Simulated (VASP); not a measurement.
A run of VASP 6.6.1 is set up as follows.

File INCAR:

```
  ALGO = Fast
  DIPOL = 0.5 0.5 0.383
  EDIFF = 1E-7
  ENCUT = 520
  GGA = PE
  IDIPOL = 3
  ISIF = 2
  ISMEAR = 0
  IVDW = 12
  LASPH = T
  LCHARG = T
  LDIPOL = T
  LELF = T
  LREAL = F
  LVACPOTAV = T
  LVHAR = T
  LWAVE = F
  NBANDS = 30
  NELM = 100
  PREC = Accurate
  SIGMA = 0.05
```

KPOINTS

```
k-points
0
Gamma
  6 6 1
```

The input POSCAR:

```
AlBiH2
1.0
    4.5707521022      0.0000000000      0.0000000000
   -2.2853760511      3.9583874349      0.0000000000
    0.0000000000      0.0000000000     25.8921327626
Al Bi H
2 2 4
Direct
    0.3333333333      0.6666666667      0.2742645723
    0.1111111111      1.2222222222      0.5270852434
    0.6666666667      0.3333333333      0.2428310938
    0.4444444444      0.8888888889      0.4956517649
    0.3333333333      0.6666666667      0.3358574769
    0.6666666667      0.3333333333      0.1737979656
    0.1111111111      1.2222222222      0.5886781480
    0.4444444444      0.8888888889      0.4266186367
```

Potentials or basis: VASP PAW PBE potentials, release 64 (Al, Bi_d, H).

Command:

```console
$ cat potpaw_PBE.64/Al/POTCAR potpaw_PBE.64/Bi_d/POTCAR potpaw_PBE.64/H/POTCAR > POTCAR
$ mpirun -np 1 vasp_std > vasp.out
```

Problem. Estimate the largest force.

Solution. 0.020 eV/Å.

Problem. Estimate the ionisation potential of the upper face.

Solution. 5.72 eV.

Problem. Predict the band gap on the k mesh.

Solution. 0.32 eV, direct.

Problem. What does it give for the dispersion energy per atom?

Solution. -0.096 eV.

Forces on the atoms (eV/Å):
```
Al   0.000 -0.003 -0.004
Al   0.000 -0.001 -0.008
Bi   0.000  0.000  0.020
Bi   0.000  0.006 -0.019
H    0.000  0.002  0.019
H    0.000 -0.001  0.009
H    0.000  0.001 -0.003
H    0.000 -0.006 -0.013
```

Caveat: spin-orbit coupling is left out, which as a rule narrows the gap of such compounds by several tenths of an eV.

The PBE+D3(BJ) single point behind this (8 atoms in its input) took 4.6 min (wall time) on one MPI rank of AMD EPYC 9R45 (Zen 5). The host was shared with other jobs.
